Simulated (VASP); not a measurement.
# C in VASP: how settings move the PBEsol relaxation, part 3 of 3

VASP 6.6.1, plane waves, PAW; reference level PBEsol. Earlier steps stand in the parts before.

### Step 6. Variant 4

File INCAR:

```
ENCUT = 600.000000
SIGMA = 0.020000
EDIFF = 1.00e-07
EDIFFG = -5.00e-03
GGA = PS
PREC = Accurate
IBRION = 2
ISIF = 3
ISMEAR = -1
NBANDS = 11
LASPH = .TRUE.
LCHARG = .FALSE.
LWAVE = .FALSE.
LREAL = .FALSE.
NELM = 70
NSW = 30
```

File KPOINTS:

```
KPOINTS created by Atomic Simulation Environment
0
Gamma
1 1 1
0 0 0
```

File POSCAR:

```
C
 1.0000000000000000
     0.0000000000000000    1.7857704565123391    1.7857704565123391
     1.7857704565123391    0.0000000000000000    1.7857704565123391
     1.7857704565123391    1.7857704565123391    0.0000000000000000
 C
   2
Cartesian
  0.0000000000000000 -0.0000000000000000 -0.0000000000000000
  0.8928852282561696  0.8928852282561696  0.8928852282561696
```

Started as:

```sh
$ mpirun -np 1 vasp_std
```

Standard output, without the iteration lines:

```text
POSCAR found type information on POSCAR C
 POSCAR found :  1 types and       2 ions
 -----------------------------------------------------------------------------
|                                                                             |
|                                                                             |
|     You enforced a specific xc type in the INCAR file but a different       |
|     I HOPE YOU KNOW WHAT YOU ARE DOING!                                     |
|                                                                             |
 -----------------------------------------------------------------------------

 LDA part: xc-table for (Slater+PW92), standard interpolation
 POSCAR, INCAR and KPOINTS ok, starting setup
 FFT: planning ... GRIDC
 FFT: planning ... GRID_SOFT
 FFT: planning ... GRID
 WAVECAR not read
 entering main loop
 curvature:   0.00 expect dE= 0.000E+00 dE for cont linesearch  0.000E+00
 search vector abs. value=  0.380E+02
 bond charge predicted
 trial-energy change:  -10.040931  1 .order  -19.907480  -38.021458   -1.793502
 bond charge predicted
 curvature:  -0.52 expect dE=-0.443E-03 dE for cont linesearch -0.443E-03
 ZBRENT: interpolating
 opt :   1.0285  next Energy=     0.660951 (dE=-0.101E+02)
 bond charge predicted
[... 19 lines left out ...]
 ZBRENT: increasing intervall
 opt :   0.0126  next Energy=     0.663591 (dE=-0.105E-03)
 bond charge predicted
 curvature:  -0.01 expect dE=-0.554E-04 dE for cont linesearch -0.554E-04
 ZBRENT: increasing intervall
 opt :   0.0262  next Energy=     0.663480 (dE=-0.216E-03)
 bond charge predicted
 curvature:  -0.01 expect dE=-0.106E-03 dE for cont linesearch -0.106E-03
 ZBRENT: increasing intervall
 opt :   0.0536  next Energy=     0.663264 (dE=-0.432E-03)
 bond charge predicted
 curvature:  -0.03 expect dE=-0.196E-03 dE for cont linesearch -0.196E-03
 ZBRENT: increasing intervall
 opt :   0.1084  next Energy=     0.662863 (dE=-0.833E-03)
 bond charge predicted
 curvature:  -0.06 expect dE=-0.327E-03 dE for cont linesearch -0.327E-03
 ZBRENT: increasing intervall
 opt :   0.2180  next Energy=     0.662185 (dE=-0.151E-02)
 bond charge predicted
 curvature:  -0.12 expect dE=-0.418E-03 dE for cont linesearch -0.418E-03
 ZBRENT: increasing intervall
 opt :   0.4371  next Energy=     0.661319 (dE=-0.238E-02)
 bond charge predicted
 curvature:  -0.25 expect dE=-0.181E-03 dE for cont linesearch -0.181E-03
 ZBRENT: increasing intervall
 opt :   0.8753  next Energy=     0.661524 (dE=-0.217E-02)
 bond charge predicted
 curvature:   0.28 expect dE= 0.372E-03 dE for cont linesearch  0.372E-03
 ZBRENT: bracketing found
 ZBRENT: interpolating
 opt :   0.6239  next Energy=     0.661086 (dE=-0.261E-02)
 bond charge predicted
 curvature:  -0.17 expect dE=-0.287E-08 dE for cont linesearch -0.287E-08
 search vector abs. value=  0.166E-07
 reached required accuracy - stopping structural energy minimisation
```

OSZICAR:

```text
N       E                     dE             d eps       ncg     rms          rms(c)
DAV:   1     0.296279309337E+02    0.29628E+02   -0.57737E+03    22   0.711E+02
DAV:   2     0.795008953545E+01   -0.21678E+02   -0.20161E+02    33   0.109E+02
DAV:   3     0.735540066520E+01   -0.59469E+00   -0.59294E+00    28   0.124E+01
DAV:   4     0.735436165240E+01   -0.10390E-02   -0.10389E-02    22   0.687E-01
DAV:   5     0.735436001534E+01   -0.16371E-05   -0.16377E-05    28   0.314E-02    0.115E+01
DAV:   6     0.974658867275E+01    0.23922E+01   -0.77837E-01    22   0.722E+00    0.691E+00
DAV:   7     0.107278369395E+02    0.98125E+00   -0.11924E+00    22   0.864E+00    0.180E+00
DAV:   8     0.107275064287E+02   -0.33051E-03   -0.13327E-02    22   0.113E+00    0.878E-02
DAV:   9     0.107274741043E+02   -0.32324E-04   -0.32314E-05    28   0.512E-02    0.534E-02
DAV:  10     0.107274313877E+02   -0.42717E-04   -0.23698E-05    22   0.451E-02    0.871E-03
DAV:  11     0.107274314325E+02    0.44799E-07   -0.12065E-07    28   0.335E-03
   1 F= 0.10727431E+02 E0= 0.10727431E+02  d E =0.107274E+02
       N       E                     dE             d eps       ncg     rms          rms(c)
DAV:   1    -0.923068959492E+01   -0.19958E+02   -0.39526E+02    22   0.874E+01    0.169E+01
DAV:   2    -0.225510102840E+01    0.69756E+01   -0.10938E+01    22   0.163E+01    0.885E+00
DAV:   3     0.722042956241E+00    0.29771E+01   -0.55007E+00    22   0.129E+01    0.253E+00
DAV:   4     0.694870692421E+00   -0.27172E-01   -0.50014E-02    22   0.127E+00    0.526E-01
DAV:   5     0.687936468556E+00   -0.69342E-02   -0.27527E-03    22   0.332E-01    0.142E-01
DAV:   6     0.686531493516E+00   -0.14050E-02   -0.10079E-03    22   0.182E-01    0.710E-02
DAV:   7     0.686512865876E+00   -0.18628E-04   -0.30975E-05    22   0.295E-02    0.115E-02
DAV:   8     0.686501240228E+00   -0.11626E-04   -0.56880E-06    22   0.156E-02    0.518E-03
DAV:   9     0.686500747058E+00   -0.49317E-06   -0.46017E-07    22   0.370E-03    0.215E-04
DAV:  10     0.686500763420E+00    0.16362E-07   -0.69096E-09    20   0.456E-04
   2 F= 0.68650076E+00 E0= 0.72469161E+00  d E =-.100409E+02
       N       E                     dE             d eps       ncg     rms          rms(c)
DAV:   1     0.638578321927E+00   -0.47922E-01   -0.74302E-01    22   0.506E+00    0.787E-01
DAV:   2     0.655152200286E+00    0.16574E-01   -0.12805E-02    22   0.672E-01    0.403E-01
DAV:   3     0.661387990390E+00    0.62358E-02   -0.13948E-02    22   0.623E-01    0.482E-02
DAV:   4     0.661361188064E+00   -0.26802E-04   -0.90305E-05    22   0.617E-02    0.131E-02
DAV:   5     0.661355753736E+00   -0.54343E-05   -0.10820E-05    22   0.195E-02    0.358E-03
DAV:   6     0.661354105752E+00   -0.16480E-05   -0.89786E-07    22   0.588E-03    0.102E-03
DAV:   7     0.661353819991E+00   -0.28576E-06   -0.10073E-07    22   0.192E-03    0.946E-05
DAV:   8     0.661353823192E+00    0.32006E-08   -0.61173E-09    14   0.404E-04
   3 F= 0.66135382E+00 E0= 0.69954467E+00  d E =-.100661E+02
       N       E                     dE             d eps       ncg     rms          rms(c)
DAV:   1     0.660254001078E+00   -0.10998E-02   -0.13534E-01    22   0.219E+00    0.336E-01
DAV:   2     0.663252602547E+00    0.29986E-02   -0.21567E-03    22   0.282E-01    0.173E-01
DAV:   3     0.664383697635E+00    0.11311E-02   -0.26498E-03    22   0.271E-01    0.192E-02
DAV:   4     0.664375521600E+00   -0.81760E-05   -0.18362E-05    22   0.285E-02    0.589E-03
DAV:   5     0.664372912948E+00   -0.26087E-05   -0.32125E-06    22   0.102E-02    0.130E-03
DAV:   6     0.664372915142E+00    0.21942E-08   -0.92797E-08    22   0.202E-03
   4 F= 0.66437292E+00 E0= 0.70256377E+00  d E =-.100631E+02
       N       E                     dE             d eps       ncg     rms          rms(c)
DAV:   1     0.664194485266E+00   -0.17843E-03   -0.60133E-05    22   0.459E-02    0.704E-03
DAV:   2     0.664195751913E+00    0.12666E-05   -0.96524E-07    22   0.595E-03    0.363E-03
DAV:   3     0.664196229849E+00    0.47794E-06   -0.11545E-06    22   0.569E-03    0.405E-04
DAV:   4     0.664196282160E+00    0.52311E-07   -0.76273E-09    11   0.589E-04
   5 F= 0.66419628E+00 E0= 0.70238713E+00  d E =-.176633E-03
       N       E                     dE             d eps       ncg     rms          rms(c)
DAV:   1     0.663679461677E+00   -0.51677E-03   -0.53862E-04    22   0.138E-01    0.212E-02
DAV:   2     0.663691254288E+00    0.11793E-04   -0.88133E-06    22   0.179E-02    0.109E-02
DAV:   3     0.663695701428E+00    0.44471E-05   -0.10356E-05    22   0.170E-02    0.122E-03
DAV:   4     0.663695839344E+00    0.13792E-06   -0.63894E-08    14   0.177E-03    0.357E-04
DAV:   5     0.663695921347E+00    0.82003E-07   -0.68407E-09    14   0.659E-04
   6 F= 0.66369592E+00 E0= 0.70188677E+00  d E =-.676994E-03
       N       E                     dE             d eps       ncg     rms          rms(c)
DAV:   1     0.663691099531E+00   -0.47398E-05   -0.36368E-08    11   0.119E-03    0.127E-04
DAV:   2     0.663691098945E+00   -0.58589E-09   -0.16113E-09    11   0.238E-04
   7 F= 0.66369110E+00 E0= 0.70188195E+00  d E =-.482240E-05
       N       E                     dE             d eps       ncg     rms          rms(c)
DAV:   1     0.663676699587E+00   -0.14400E-04   -0.46189E-07    22   0.404E-03    0.630E-04
DAV:   2     0.663676705724E+00    0.61369E-08   -0.74750E-09    11   0.525E-04
   8 F= 0.66367671E+00 E0= 0.70186756E+00  d E =-.192156E-04
       N       E                     dE             d eps       ncg     rms          rms(c)
DAV:   1     0.663648003157E+00   -0.28696E-04   -0.16973E-06    22   0.776E-03    0.125E-03
DAV:   2     0.663648039168E+00    0.36012E-07   -0.29760E-08    11   0.104E-03
   9 F= 0.66364804E+00 E0= 0.70183889E+00  d E =-.478822E-04
       N       E                     dE             d eps       ncg     rms          rms(c)
DAV:   1     0.663591010201E+00   -0.56993E-04   -0.67901E-06    22   0.155E-02    0.251E-03
DAV:   2     0.663591168526E+00    0.15833E-06   -0.12215E-07    19   0.209E-03    0.129E-03
DAV:   3     0.663591233889E+00    0.65362E-07   -0.14748E-07    19   0.202E-03
  10 F= 0.66359123E+00 E0= 0.70178208E+00  d E =-.104687E-03
       N       E                     dE             d eps       ncg     rms          rms(c)
DAV:   1     0.663478600852E+00   -0.11257E-03   -0.31488E-05    22   0.333E-02    0.513E-03
DAV:   2     0.663479270122E+00    0.66927E-06   -0.51935E-07    22   0.435E-03    0.264E-03
DAV:   3     0.663479526554E+00    0.25643E-06   -0.60889E-07    22   0.412E-03    0.302E-04
DAV:   4     0.663479565058E+00    0.38504E-07   -0.37554E-09    11   0.432E-04
  11 F= 0.66347957E+00 E0= 0.70167042E+00  d E =-.216356E-03
       N       E                     dE             d eps       ncg     rms          rms(c)
DAV:   1     0.663260121499E+00   -0.21941E-03   -0.12520E-04    22   0.663E-02    0.102E-02
DAV:   2     0.663262825069E+00    0.27036E-05   -0.20519E-06    22   0.864E-03    0.526E-03
DAV:   3     0.663263843467E+00    0.10184E-05   -0.24124E-06    22   0.820E-03    0.590E-04
DAV:   4     0.663263916001E+00    0.72534E-07   -0.14885E-08    14   0.853E-04
  12 F= 0.66326392E+00 E0= 0.70145477E+00  d E =-.432005E-03
       N       E                     dE             d eps       ncg     rms          rms(c)
DAV:   1     0.662848243647E+00   -0.41560E-03   -0.50042E-04    22   0.133E-01    0.205E-02
DAV:   2     0.662859212644E+00    0.10969E-04   -0.82108E-06    22   0.173E-02    0.105E-02
DAV:   3     0.662863344834E+00    0.41322E-05   -0.96422E-06    22   0.164E-02    0.118E-03
DAV:   4     0.662863478793E+00    0.13396E-06   -0.59469E-08    14   0.170E-03    0.343E-04
DAV:   5     0.662863557340E+00    0.78546E-07   -0.64003E-09    14   0.636E-04
  13 F= 0.66286356E+00 E0= 0.70105441E+00  d E =-.832364E-03
       N       E                     dE             d eps       ncg     rms          rms(c)
DAV:   1     0.662124876475E+00   -0.73860E-03   -0.19968E-03    22   0.265E-01    0.408E-02
DAV:   2     0.662168805253E+00    0.43929E-04   -0.32649E-05    22   0.344E-02    0.210E-02
DAV:   3     0.662185368037E+00    0.16563E-04   -0.38223E-05    22   0.326E-02    0.237E-03
DAV:   4     0.662185594147E+00    0.22611E-06   -0.25849E-07    22   0.339E-03    0.685E-04
DAV:   5     0.662185738729E+00    0.14458E-06   -0.36382E-08    14   0.114E-03    0.180E-04
DAV:   6     0.662185713634E+00   -0.25094E-07   -0.52337E-09    11   0.484E-04
  14 F= 0.66218571E+00 E0= 0.70037656E+00  d E =-.151021E-02
       N       E                     dE             d eps       ncg     rms          rms(c)
DAV:   1     0.661074546955E+00   -0.11112E-02   -0.79773E-03    22   0.528E-01    0.816E-02
DAV:   2     0.661251318594E+00    0.17677E-03   -0.13126E-04    22   0.688E-02    0.419E-02
DAV:   3     0.661317903545E+00    0.66585E-04   -0.15297E-04    22   0.652E-02    0.478E-03
DAV:   4     0.661318189883E+00    0.28634E-06   -0.10336E-06    22   0.676E-03    0.137E-03
DAV:   5     0.661318439319E+00    0.24944E-06   -0.14732E-07    22   0.223E-03    0.344E-04
DAV:   6     0.661318385714E+00   -0.53605E-07   -0.67884E-09    14   0.547E-04
  15 F= 0.66131839E+00 E0= 0.69950924E+00  d E =-.237754E-02
       N       E                     dE             d eps       ncg     rms          rms(c)
DAV:   1     0.660536420918E+00   -0.78202E-03   -0.31696E-02    22   0.105E+00    0.163E-01
DAV:   2     0.661242782842E+00    0.70636E-03   -0.52695E-04    22   0.137E-01    0.834E-02
DAV:   3     0.661508386257E+00    0.26560E-03   -0.60769E-04    22   0.130E-01    0.969E-03
DAV:   4     0.661508290605E+00   -0.95652E-07   -0.40929E-06    22   0.134E-02    0.271E-03
DAV:   5     0.661508630205E+00    0.33960E-06   -0.54997E-07    22   0.434E-03    0.701E-04
DAV:   6     0.661508495222E+00   -0.13498E-06   -0.30617E-08    14   0.114E-03    0.220E-04
DAV:   7     0.661508451692E+00   -0.43530E-07   -0.66755E-09    14   0.559E-04
  16 F= 0.66150845E+00 E0= 0.69969930E+00  d E =-.218747E-02
       N       E                     dE             d eps       ncg     rms          rms(c)
DAV:   1     0.660767656854E+00   -0.74084E-03   -0.10470E-02    22   0.604E-01    0.935E-02
DAV:   2     0.661001575230E+00    0.23392E-03   -0.17078E-04    22   0.785E-02    0.481E-02
DAV:   3     0.661089604889E+00    0.88030E-04   -0.20301E-04    22   0.750E-02    0.548E-03
DAV:   4     0.661088429603E+00   -0.11753E-05   -0.13873E-06    22   0.784E-03    0.159E-03
DAV:   5     0.661087967375E+00   -0.46223E-06   -0.20816E-07    22   0.264E-03    0.385E-04
DAV:   6     0.661088003558E+00    0.36184E-07   -0.87842E-09    14   0.622E-04
  17 F= 0.66108800E+00 E0= 0.69927885E+00  d E =-.260792E-02
```

Parts of OUTCAR:

```text
k-points           NKPTS =      1   k-points in BZ     NKDIM =      1   number of bands    NBANDS=     11

   NELECT =       8.0000    total number of electrons

   dimension x,y,z NGX =    20 NGY =   20 NGZ =   20
   dimension x,y,z NGXF=    40 NGYF=   40 NGZF=   40

  energy-cutoff  :      600.00
  volume of cell :       44.73
      direct lattice vectors                 reciprocal lattice vectors
     0.000000000  2.817420143  2.817420143    -0.177467319  0.177467319  0.177467319
     2.817420143 -0.000000000  2.817420143     0.177467319 -0.177467319  0.177467319
     2.817420143  2.817420143 -0.000000000     0.177467319  0.177467319 -0.177467319

 k-points in reciprocal lattice and weights: KPOINTS created by Atomic Simulation Env
   0.00000000  0.00000000  0.00000000       1.000

 E-fermi :  -0.6972

 k-point     1 :       0.0000    0.0000    0.0000
  band No.  band energies     occupation
      1     -11.6835      2.00000
      2      -5.5868      2.00000
      3      -0.7111      1.33341
      4      -0.7111      1.33330
      5      -0.7111      1.33330
      6       1.5645      0.00000
      7       1.5645      0.00000
      8       1.5645      0.00000
      9       6.7725      0.00000
     10      14.1500      0.00000
     11      14.1500      0.00000

  Total       -0.0004771     -0.0004771     -0.0004771      0.0000000     -0.0000000      0.0000000
  in kB       -0.0170889     -0.0170889     -0.0170889      0.0000000     -0.0000000      0.0000000
  external PRESSURE =      -0.0170889 kB  Pullay stress =       0.0000000 kB

 POSITION                                       TOTAL-FORCE (eV/Angst)
 -----------------------------------------------------------------------------------
      0.00000      0.00000      0.00000        -0.000000     -0.000000     -0.000000
      1.40871      1.40871      1.40871         0.000000      0.000000      0.000000
 -----------------------------------------------------------------------------------
    total drift:                                0.000000      0.000000      0.000000

  FREE ENERGIE OF THE ION-ELECTRON SYSTEM (eV)
  ---------------------------------------------------
  free  energy   TOTEN  =         0.6610880036 eV

  energy  without entropy=        0.7374697036  energy(sigma->0) =        0.69927885
```

CONTCAR

```
C
   1.00000000000000
     0.0000000000000000    2.8174201427578236    2.8174201427578236
     2.8174201427578236   -0.0000000000000000    2.8174201427578236
     2.8174201427578236    2.8174201427578236   -0.0000000000000000
  C
     2
Direct
     0.0000000000000000    0.0000000000000000    0.0000000000000000
     0.2500000000000000    0.2500000000000000    0.2500000000000000

  0.00000000E+00  0.00000000E+00  0.00000000E+00
  0.00000000E+00  0.00000000E+00  0.00000000E+00
```

Run time: 11 s. Hardware: 1 MPI rank of Intel Xeon Platinum 8488C, shared host; peak memory 0.12 GiB.

The path of the relaxation:

```tsv
step	energy change (meV/atom)	largest force (eV/Å)	pressure (GPa)	volume (Å³/atom)
1	0.0	0.0000	322.45	5.695
2	-5020.5	0.0000	4.06	21.326
3	-5033.0	0.0000	-0.39	22.474
4	-5031.5	0.0000	1.40	21.983
5	-5031.6	0.0000	1.36	21.993
6	-5031.9	0.0000	1.24	22.024
7	-5031.9	0.0000	1.24	22.024
8	-5031.9	0.0000	1.24	22.025
9	-5031.9	0.0000	1.23	22.027
10	-5031.9	0.0000	1.22	22.030
11	-5032.0	0.0000	1.19	22.038
12	-5032.1	0.0000	1.13	22.053
13	-5032.3	0.0000	1.02	22.083
14	-5032.6	0.0000	0.80	22.142
15	-5033.1	0.0000	0.36	22.262
16	-5033.0	0.0000	-0.48	22.503
17	-5033.2	0.0000	0.00	22.364
```

Changed: mesh 1×1×1. The run ends normally. Against the reference the energy moves by +9.98 eV/atom; the final volume goes from 5.62 to 22.36 Å³/atom.

One k-point can't sample the Brillouin zone of so small a cell. The result is off the reference.

Remedy: use a mesh fitted to the cell.

### Step 7. Comparison

The summary covers parts 1 to 3.

| run | changed | ending | energy change (meV/atom) | volume (Å³/atom) | electronic steps | time | usable |
| --- | --- | --- | --- | --- | --- | --- | --- |
| ref. | – | converged | 0 | 5.616 | 26 | 14 s | yes |
| 1 | PSTRESS = 10 | converged | – | 5.603 | 26 | 14 s | yes |
| 2 | NBANDS = 6, NELM = 64 | converged | 0.0 | 5.616 | 23 | 9.8 s | yes |
| 3 | NBANDS = 6, NELECT = 7.9 | converged | – | 5.371 | 30 | 13 s | no |
| 4 | mesh 1×1×1 | converged | 9977.1 | 22.364 | 91 | 11 s | no |

Of 4 altered inputs, 2 ended normally on a faulty or unsound input, 2 gave usable results.
